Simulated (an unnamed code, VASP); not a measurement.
**Cross-check of SiGe between VASP and the unnamed code**

One calculation is typed for both programs; each brings its own data sets. How far apart do they land? The cell is generated by rule, not measured, and may not be a known phase. The cell is taken from a series of runs on this material, whose earlier steps may have relaxed, scaled, displaced or heated it; both programs get it as it stands.

Program: the unnamed code. Level of theory: plane waves, with VASP 6.6.1 beside it; PBEsol. Results are calculated unless marked as measured.

The structure was built from a prototype and need not be the compound's stable phase.

### Step 1. Starting point

The structure is trigonal, space group R-3m (No. 166). Conventional cell: a = 4.527 Å, b = 4.527 Å, c = 22.177 Å, α = 90.00°, β = 90.00°, γ = 120.00°. Nearest to Si lie 8 Ge at 2.75 to 2.85 Å. Nearest to Si lie 8 Ge at 2.69 to 2.80 Å. Nearest to Ge lie 8 Si at 2.72 to 2.83 Å. Ge has 8 Si at 2.80 to 2.85 Å nearest. Nearest to Ge lie 8 Si at 2.69 to 2.75 Å. Farther neighbours are not listed.

Coordinates:

```xyz
8
Lattice="-3.2010 0.0000 3.2010 -3.2010 3.2010 0.0000 -6.4020 -3.2010 -3.2010" Properties=species:S:1:pos:R:3 pbc="T T T"
Si   -9.5568    0.0462    0.0462
Si   -6.4482   -0.0462   -0.0462
Si   -3.2472   -0.0462   -0.0462
Si   -6.3558   -3.1548   -3.1548
Ge   -7.9573    1.6456    1.6456
Ge   -4.8015    1.6005    1.6005
Ge   -8.0476   -1.6456   -1.6456
Ge   -4.8015   -1.6005   -1.6005
```

### Step 2. VASP: single point, PBEsol, pair 1

With cell and atoms fixed, the geometry can't cause a difference; cores, projectors, grids and the points listed under the comparison can.

Lines of VASP's logs that name or quote its potential files are left out.

Contents of INCAR:

```
SYSTEM = SiGe
PREC = Accurate
ENCUT = 500
EDIFF = 1E-06
NELM = 120
ISMEAR = 1
SIGMA = 0.15
LREAL = .FALSE.
ALGO = Normal
GGA = PS
NBANDS = 44
LORBIT = 11
LWAVE = .FALSE.
LCHARG = .FALSE.
ISIF = 2
LASPH = .TRUE.
GGA_COMPAT = .FALSE.
KPAR = 2
```

Contents of POSCAR:

```
SiGe
1.0
   -3.2009885226      0.0000000000      3.2009885226
   -3.2009885226      3.2009885226      0.0000000000
   -6.4019770452     -3.2009885226     -3.2009885226
Si Ge
4 4
Direct
    0.7536073248      0.7536073248      0.7391780254
    0.4963926752      0.4963926752      0.5108219744
    0.2463926752      0.2463926752      0.2608219744
    0.0036073248      0.0036073248      0.9891780254
    0.8785250559      0.8785250559      0.3644248321
    0.6250000000      0.6250000000      0.1249999999
    0.3714749441      0.3714749441      0.8855751677
    0.1250000000      0.1250000000      0.6249999999
```

Contents of KPOINTS:

```
Automatic mesh
0
Gamma
9 9 8
0 0 0
```

PAW data sets: Si and Ge_d (PBE family, release 64).

Started as:

```bash
> mpirun -np 2 vasp_std
```

Numbers of over 12 decimals in the logs are rounded to 6 here.

Log:

```text
[banner, memory and clock lines left out]
running    2 mpi-ranks, on    1 nodes
 distrk:  each k-point on    1 cores,    2 groups
 distr:  one band on    1 cores,    1 groups

 POSCAR found type information on POSCAR SiGe
 POSCAR found :  2 types and       8 ions
|                                                                             |
|               ----> ADVICE to this user running VASP <----                  |
|                                                                             |
|     You enforced a specific xc type in the INCAR file but a different       |
|     [... a line on the potential file left out ...]
|     I HOPE YOU KNOW WHAT YOU ARE DOING!                                     |
|                                                                             |

 LDA part: xc-table for (Slater+PW92), standard interpolation
|                                                                             |
|           W    W    AA    RRRRR   N    N  II  N    N   GGGG   !!!           |
|           W    W   A  A   R    R  NN   N  II  NN   N  G    G  !!!           |
|           W    W  A    A  R    R  N N  N  II  N N  N  G       !!!           |
|           W WW W  AAAAAA  RRRRR   N  N N  II  N  N N  G  GGG   !            |
|           WW  WW  A    A  R   R   N   NN  II  N   NN  G    G                |
|           W    W  A    A  R    R  N    N  II  N    N   GGGG   !!!           |
|                                                                             |
|     Your reciprocal lattice and k-lattice belong to different lattice       |
|     classes:                                                                |
|                                                                             |
|        The reciprocal lattice is rhombohedral (trigonal),                   |
|        whereas your k-lattice is base-centered monoclinic.                  |
|                                                                             |
|     Results are often still useful ...                                      |
|                                                                             |

 POSCAR, INCAR and KPOINTS ok, starting setup
 FFT: planning ... GRIDC
 FFT: planning ... GRID_SOFT
 FFT: planning ... GRID
 WAVECAR not read
 entering main loop
       N       E                     dE             d eps       ncg     rms          rms(c)
DAV:   1     0.704247655046E+03    0.70425E+03   -0.32149E+04 19572   0.377E+03
DAV:   2     0.922773802249E+02   -0.61197E+03   -0.59592E+03 16280   0.910E+02
DAV:   3    -0.308770798213E+02   -0.12315E+03   -0.11995E+03 18028   0.216E+02
DAV:   4    -0.394921064795E+02   -0.86150E+01   -0.83678E+01 20016   0.607E+01
DAV:   5    -0.397246378824E+02   -0.23253E+00   -0.23158E+00 18908   0.106E+01    0.536E+00
DAV:   6    -0.395877482069E+02    0.13689E+00   -0.19778E-01 21936   0.548E+00    0.286E+00
DAV:   7    -0.395352865778E+02    0.52462E-01   -0.15362E-01 20828   0.360E+00    0.301E-01
DAV:   8    -0.395325941591E+02    0.26924E-02   -0.12559E-02 19640   0.145E+00    0.174E-01
DAV:   9    -0.395321116190E+02    0.48254E-03   -0.34858E-03 21492   0.814E-01    0.878E-02
DAV:  10    -0.395320994888E+02    0.12130E-04   -0.49118E-04 20948   0.385E-01    0.409E-02
DAV:  11    -0.395321064882E+02   -0.69994E-05   -0.71445E-05 25780   0.119E-01    0.941E-03
DAV:  12    -0.395321053845E+02    0.11037E-05   -0.60861E-06 15664   0.242E-02    0.272E-03
DAV:  13    -0.395321051367E+02    0.24781E-06   -0.14996E-06 11432   0.109E-02
   1 F= -.39532105E+02 E0= -.39532788E+02  d E =0.204856E-02
```

OUTCAR, selected parts (step 2):

```text
ion  position               nearest neighbor table
   1  0.754  0.754  0.739-   8 2.75   8 2.75   8 2.75   5 2.77   7 2.83   7 2.83   7 2.83   6 2.85
                             2 3.11   2 3.11   2 3.11
   2  0.496  0.496  0.511-   8 2.75   8 2.75   8 2.75   7 2.77   5 2.83   5 2.83   5 2.83   6 2.85
                             1 3.11   1 3.11   1 3.11
   3  0.246  0.246  0.261-   8 2.69   5 2.72   5 2.72   5 2.72   7 2.77   6 2.80   6 2.80   6 2.80

  LATTYP: Found a trigonal (rhomboedric) cell.
 ALAT       =     7.8407885529
 COS(alpha) =     0.8333333333

 Subroutine GETGRP returns: Found 12 space group operations
 (whereof  6 operations were pure point group operations)

The static configuration has the point symmetry C_3v.
 The point group associated with its full space group is D_3d.

 Found    185 irreducible k-points:

   k-points           NKPTS =    185   k-points in BZ     NKDIM =    185   number of bands    NBANDS=     44

   dimension x,y,z NGX =    36 NGY =   36 NGZ =   60
   dimension x,y,z NGXF=    72 NGYF=   72 NGZF=  120

   ENCUT  =  500.0 eV  36.75 Ry    6.06 a.u.   8.25  8.25 14.30*2*pi/ulx,y,z

   NELECT =      72.0000    total number of electrons

 k-points in reciprocal lattice and weights: Automatic mesh
   0.00000000  0.00000000  0.00000000       0.002
   0.11111111  0.00000000  0.00000000       0.006
   0.22222222  0.00000000  0.00000000       0.006
   0.33333333  0.00000000  0.00000000       0.006
   0.44444444  0.00000000  0.00000000       0.006
   0.11111111  0.11111111 -0.00000000       0.003
   0.22222222  0.11111111  0.00000000       0.006
   0.33333333  0.11111111  0.00000000       0.006
   0.44444444  0.11111111 -0.00000000       0.006
[...]
0.44444444  0.44444444  0.50000000       0.003
  -0.44444444  0.44444444  0.50000000       0.003

 average (electrostatic) potential at core
       1 -81.3966       2 -81.3966       3 -81.3117       4 -81.3117       5 -70.6805
       6 -70.7505       7 -70.6805       8 -70.6421

 E-fermi :   8.2531

 k-point     1 :       0.0000    0.0000    0.0000
  band No.  band energies     occupation
    ...
     37       6.1423      2.00000
     38       7.5870      2.00000
     39       7.7946      2.00014
     40       7.8029      2.00019
     41       7.8029      2.00019
     42      10.2666     -0.00000
     43      10.2711     -0.00000
     44      11.5260      0.00000

 k-point     2 :       0.1111    0.0000    0.0000
  band No.  band energies     occupation
    ...
     36       6.8623      2.00000
     37       7.2652      2.00000
     38       7.5641      2.00000
     39       7.7307      2.00001
     40       7.7626      2.00004
     41       8.9685     -0.00000
     42       9.5014     -0.00000
     43       9.6446     -0.00000
     44      10.7750     -0.00000

 k-point     3 :       0.2222    0.0000    0.0000
  band No.  band energies     occupation
    ...
     33       6.7528      2.00000
     34       7.2320      2.00000
     35       7.3907      2.00000
     36       7.6980      2.00000
     37       7.8733      2.00201
     38       8.3607      0.06840
     39       8.6378     -0.00173
     40       8.7582     -0.00002
     41       9.1133     -0.00000
     42       9.8125     -0.00000
    ...

  Total        0.1375720      0.1375720      0.1375720     -0.5093802     -0.5093802     -0.5093802
  in kB        1.6800737      1.6800737      1.6800737     -6.2207147     -6.2207147     -6.2207147
  external PRESSURE =       1.6800737 kB  Pullay stress =       0.0000000 kB

  energy-cutoff  :      500.00
  volume of cell :      131.19
      direct lattice vectors                 reciprocal lattice vectors
    -3.200988523  0.000000000  3.200988523    -0.078100874 -0.078100874  0.234302621
    -3.200988523  3.200988523  0.000000000    -0.078100874  0.234302621 -0.078100874
    -6.401977045 -3.200988523 -3.200988523    -0.078100874 -0.078100874 -0.078100874

 POSITION                                       TOTAL-FORCE (eV/Angst)
 -----------------------------------------------------------------------------------
     -9.55678      0.04619      0.04619         0.066240      0.066240      0.066240
     -6.44817     -0.04619     -0.04619        -0.066240     -0.066240     -0.066240
     -3.24718     -0.04619     -0.04619        -0.023445     -0.023445     -0.023445
     -6.35579     -3.15480     -3.15480         0.023445      0.023445      0.023445
     -7.95734      1.64563      1.64563         0.084314      0.084314      0.084314
     -4.80148      1.60049      1.60049        -0.000000      0.000000      0.000000
     -8.04761     -1.64563     -1.64563        -0.084314     -0.084314     -0.084314
     -4.80148     -1.60049     -1.60049        -0.000000      0.000000      0.000000
 -----------------------------------------------------------------------------------
    total drift:                               -0.000000      0.000000      0.000000

  FREE ENERGIE OF THE ION-ELECTRON SYSTEM (eV)
  ---------------------------------------------------
  free  energy   TOTEN  =       -39.5321051367 eV

  energy  without entropy=      -39.5341536936  energy(sigma->0) =      -39.53278799

 total charge
# of ion       s       p       d       tot
------------------------------------------
    1        0.876   0.658   0.000   1.534
    2        0.876   0.658   0.000   1.534
    3        0.862   0.686   0.000   1.548
    4        0.862   0.686   0.000   1.548
    5        1.232   0.987  10.056  12.275
    6        1.248   0.942  10.052  12.242
    7        1.232   0.987  10.056  12.275
    8        1.220   1.027  10.062  12.309
--------------------------------------------------
tot          8.410   6.631  40.225  55.266

[... 3 further parts left out ...]
```

The run ends at a pressure of 0.17 GPa, with forces up to 0.15 eV/Å.

### Step 3. The unnamed code: single point, PBEsol, pair 1

The unnamed code runs on its default PAW (the set named soft_2) files.

The same cell, functional, mesh and smearing now go to the unnamed code, which takes its cutoff from its data sets.

Contents of input.yaml:

```yaml
crystal:
  lattice:
    - [-3.2009885226, 0.0, 3.2009885226]
    - [-3.2009885226, 3.2009885226, 0.0]
    - [-6.4019770452, -3.2009885226, -3.2009885226]
  atoms:
    - { symbol: Si, position: [0.7536073248, 0.7536073248, 0.7391780255] }
    - { symbol: Si, position: [0.4963926752, 0.4963926752, 0.5108219745] }
    - { symbol: Si, position: [0.2463926752, 0.2463926752, 0.2608219745] }
    - { symbol: Si, position: [0.0036073248, 0.0036073248, -0.0108219745] }
    - { symbol: Ge, position: [0.8785250559, 0.8785250559, 0.3644248322] }
    - { symbol: Ge, position: [0.625, 0.625, 0.125] }
    - { symbol: Ge, position: [0.3714749441, 0.3714749441, 0.8855751678] }
    - { symbol: Ge, position: [0.125, 0.125, 0.625] }
kpoints:
  mp_grid: { grid: [9, 9, 8] }
hamiltonian:
  xc: pbesol
scf:
  occupations: { method: methfessel_paxton, width: 0.15 }
output:
  forces: true
  stress: true
  eigenvalues: true
```

Started as:

```bash
> dft run input.yaml --threads 4 --pin off --max-ram 7168MiB --backend cpu --events-out ev --progress --plain --runs-dir out
```

Log:

```text
Warning: crystal.symmetry: narrowed to the stabiliser of the k-point mesh — unitary ops 12 → 4; excluded 8 operations that carry a point of the 9×9×8 mesh (shift [0, 0, 0]) off the mesh (the run samples exactly the mesh kpoints.mp_grid names, as under crystal.symmetry.detect: false, and its converged state has the mesh's symmetry, not the crystal's; ε∞, the Born charges and the force constants of a linear response (`dielectric:` by the response, `phonons.method: dfpt`) are averaged over those of the crystal's operations that the state keeps within a tolerance, where `mesh_tensors`, `unaveraged_element` or `gamma_mean_max_change_ev_ang2` stands beside them; [rest of the remark cut]
Engine: dft, aarch64-unknown-linux-gnu
Pseudopotentials: kind: paw
Pseudopotential: Si, paw, valence charge 4, recommended cutoff 420 eV (normal), Si.paw
Pseudopotential: Ge, paw, valence charge 14, recommended cutoff 420 eV (normal), Ge.paw
Functional definition: PBEsol
  exchange = pbesol_x
  correlation = pbesol_c
Crystal: 8 atoms, lattice volume = 131.194 Å³
Basis set: ecut = 420 eV, 2503 PW (Γ), exchange–correlation on 64×64×108 points (8 copies of the dense FFT grid, shifted against one another)
Bands: 44, of which v1, the nominal top of the filled ones, is band 36 counted from 1 (35 counted from 0)
Symmetry: 4 space group operations
k-points: 185 of 648
Non-local potential: Si, projectors of the file, l = 0: 2, l = 1: 2, l = 2: 2
Non-local potential: Ge, projectors of the file, l = 0: 2, l = 1: 2, l = 2: 3, l = 3: 1
PAW form: soft (Blöchl's): semilocal exchange-correlation on the pseudo side does not see the compensation charge
PAW frozen core: Si, regenerated for the run's functional, and the local potential with it (the file was generated under x = pbe(κ = 0.804, μ = 0.219515), c = pbe(β = 0.066725))
PAW frozen core: Ge, regenerated for the run's functional, and the local potential with it (the file was generated under x = pbe(κ = 0.804, μ = 0.219515), c = pbe(β = 0.066725))
PAW one-centre angular grid: Si, 110 points (default); XC on 64 Gauss nodes
PAW one-centre angular grid: Ge, 590 points (default); XC on 64 Gauss nodes
Initial density: superposition of atomic densities (neutral atoms: chi_scale 0, normalization atom), corrected by the library's trained network
Initial wavefunctions: pseudopotential atomic-orbital guess
Functional: x = pbesol(κ = 0.804, μ = 0.123457), c = pbesol(β = 0.046)
SCF iter   1: F=—  HF=-19496.772727 eV  |F-HF|=—  |Δ(HF+E_count)|=         —  Δρ=1.61e-3  dr2=3.86e-3  ethr=1.77e-3  ⟨swp⟩=6.9  Hψ=31687  notcnv=0
preconditioner: auto → Kerker (q_TF=auto, 2.469 Å⁻¹)  [metal: Δε(μ)=0.003 eV  Ē_g=18.292 eV  σ=0.150 eV  W_gap=0.01  n_scr=28 (ndim 8)  ℏωp=27.5 eV  f_vac=0.000  D(μ)=2.60/eV (n_scr^D=16)]
SCF iter   2: F=—  HF=-19496.769410 eV  |F-HF|=—  |Δ(HF+E_count)|=   3.32e-3  S|Δr|=    0.00e0  Δρ=1.10e-3  dr2=1.75e-3  ethr=5.35e-6  ⟨swp⟩=2.8  Hψ=16328  notcnv=0
SCF iter   3: F=—  HF=-19496.769502 eV  |F-HF|=—  |Δ(HF+E_count)|=   9.24e-5  S|Δr|=    0.00e0  Δρ=8.07e-4  dr2=3.88e-4  ethr=2.43e-6  ⟨swp⟩=2.0  Hψ=14520  notcnv=0
SCF iter   4: F=—  HF=-19496.768922 eV  |F-HF|=—  |Δ(HF+E_count)|=   5.81e-4  S|Δr|=    0.00e0  Δρ=3.65e-4  dr2=8.23e-5  ethr=5.39e-7  ⟨swp⟩=2.0  Hψ=11865  notcnv=0
SCF iter   5: F=—  HF=-19496.768806 eV  |F-HF|=—  |Δ(HF+E_count)|=   1.16e-4  S|Δr|=    0.00e0  Δρ=6.89e-5  dr2=2.39e-6  ethr=1.14e-7  ⟨swp⟩=2.0  Hψ=14507  notcnv=0
SCF iter   6: F=—  HF=-19496.768806 eV  |F-HF|=—  |Δ(HF+E_count)|=   2.58e-7  S|Δr|=    0.00e0  Δρ=7.68e-6  dr2=5.68e-8  ethr=1.39e-10  ⟨swp⟩=6.6  Hψ=37677  notcnv=0
SCF iter   7: F=-19496.768806 eV  HF=-19496.768806 eV  |F-HF|=1.98e-8  |Δ(HF+E_count)|=   5.48e-8  S|Δr|=    0.00e0  Δρ=3.47e-6  dr2=1.10e-8  ethr=7.89e-11  ⟨swp⟩=4.1  Hψ=28810  notcnv=0
SCF 1 converged in 7 iterations: F = -19496.768806 eV  dr2 = 1.10e-8
  greatest PAW one-centre occupation: 0.998 electrons in one spin orbital (limit 2), on the Ge atom at site 5 (counted from 0), in its partial waves of l = 2
SCF converged after 7 iterations
Stability not checked: this state was not tested for a lower state beside it, because cold or Methfessel-Paxton smearing, or corrected tetrahedra, fill the levels in a way that the test cannot read (fill_not_monotonic; see scf.lower_state_search)
Free energy (F): -19496.768806 eV
Harris-Foulkes:  -19496.768806 eV  (|F-HF|=1.98e-8)
Internal energy: -19496.770835 eV  (E = F + TS)
E sigma→0 (E₀):  -19496.769313 eV
Entropy (-TS):   0.002030 eV (0.254 meV/atom)
Fermi energy:    10.972173 eV
--- Per-component energies (eV) ---
  E_band       = -365.492453
  E_kinetic    = 604.192815
  E_local      = -9427.365346  (includes V_loc(G=0)·N_el)
  E_nonlocal   = 1773.831103
  E_hartree    = 4187.324203
  E_xc         = -523.129581
  E_vxc        = -451.432555  (∫ρ·V_xc dr)
  E_paw        = -9898.030469  (= ΣΔE_a)
  E_vpaw       = -1239.378199  (= ΣTr[D̂ρ^β])
  E_aug_tail   = 0.001210  (compensation charges beyond the density's cutoff)
  E_ewald      = -6217.392758
  E_core_change = 3.797988  (= ΣΔE_core)
  E_smearing   = 0.002030  (= −TS)
  E_closure    = -0.000000  (closes the sum)
  Σ components = -19496.768806   (vs F -19496.768806, Δ=0.00e0)
--- Forces (eV/Å), atoms counted from 1 ---
  atom   1  Si     0.06564155     0.06599806     0.06599806
  atom   2  Si    -0.06564155    -0.06599806    -0.06599806
  atom   3  Si    -0.02214244    -0.02353905    -0.02353905
  atom   4  Si     0.02214244     0.02353905     0.02353905
  atom   5  Ge     0.08471091     0.08410466     0.08410466
  atom   6  Ge    -0.00000000     0.00000000     0.00000000
  atom   7  Ge    -0.08471091    -0.08410466    -0.08410466
  atom   8  Ge     0.00000000     0.00000000     0.00000000
  max |Σ_I F_I| component: 1.39e-17 eV/Å
--- Stress (GPa, compression-positive) ---
       -0.081738      -0.692468      -0.692468
       -0.692468       0.245439      -0.475394
       -0.692468      -0.475394       0.245439
  P = ⅓ Tr σ = 0.1364 GPa (1.364 kbar)
--- Band table (eV; the first three rows and the last of 185) ---
  k-point 0: bands = [... 32 lower, 8.5179, 8.5181, 8.8402, 8.8416, 8.8623, 10.3015, 10.5151, 10.5230, ... 4 higher]
  k-point 1: bands = [... 32 lower, 8.2555, 8.2558, 9.1884, 9.1893, 9.5806, 9.7946, 10.3698, 10.3707, ... 4 higher]
  k-point 2: bands = [... 32 lower, 8.2586, 8.3331, 8.8401, 9.7333, 9.7340, 9.9940, 9.9949, 11.0336, ... 4 higher]
  k-point 184: bands = [... 32 lower, 8.8573, 9.0079, 11.7686, 12.0603, 12.1757, 12.2265, 12.3729, 12.4241, ... 4 higher]
```

Wall time 18 s (4 threads of Arm Neoverse V1, shared host).

Reading the cycles: dr2 is the Hartree energy of the density residual (eV), the measure of convergence; HF is the Harris–Foulkes estimate of the energy, which meets the free energy F at convergence.

The run ends at a pressure of 0.14 GPa, with forces up to 0.15 eV/Å.

### Step 4. Side by side

Known differences besides the potentials themselves: the cutoff is 420 eV in the unnamed code and 500 eV in VASP; the unnamed code makes its cores anew for this functional, VASP keeps those of its PBE data sets. Total energies have different zeros and are not compared.

Both answers:

```tsv
quantity	unnamed code	VASP	difference
pressure (GPa)	0.14	0.17	-0.03
```

Forces (eV/Å; atoms numbered as in POSCAR):

```tsv
atom	unnamed code x, y, z	VASP x, y, z
Si1	0.066, 0.066, 0.066	0.066, 0.066, 0.066
Si2	-0.066, -0.066, -0.066	-0.066, -0.066, -0.066
Si3	-0.022, -0.024, -0.024	-0.023, -0.023, -0.023
Si4	0.022, 0.024, 0.024	0.023, 0.023, 0.023
Ge5	0.085, 0.084, 0.084	0.084, 0.084, 0.084
Ge6	0.000, 0.000, 0.000	0.000, 0.000, 0.000
Ge7	-0.085, -0.084, -0.084	-0.084, -0.084, -0.084
Ge8	0.000, 0.000, 0.000	0.000, 0.000, 0.000
```

The forces differ by 0.5 meV/Å r.m.s., which is 0.8 % of the r.m.s. force of 0.055 eV/Å (both taken over all components).

(Part 1 of 2 ends here.)

[Lines on the potential files, build, host, timing and source positions are cut from VASP's logs without a mark.]

[Logs are printed without paths, hosts, clocks, repeated set-up lines and the standing remarks that a program may print on its own settings, such as how far it seeks lower states.]

[Hosts, paths, dates, database ids (printed as entryN), source tags and the programs' standing remarks are cut or masked in the printed files.]

[VASP runs that did not converge can be left out without a line of their own.]
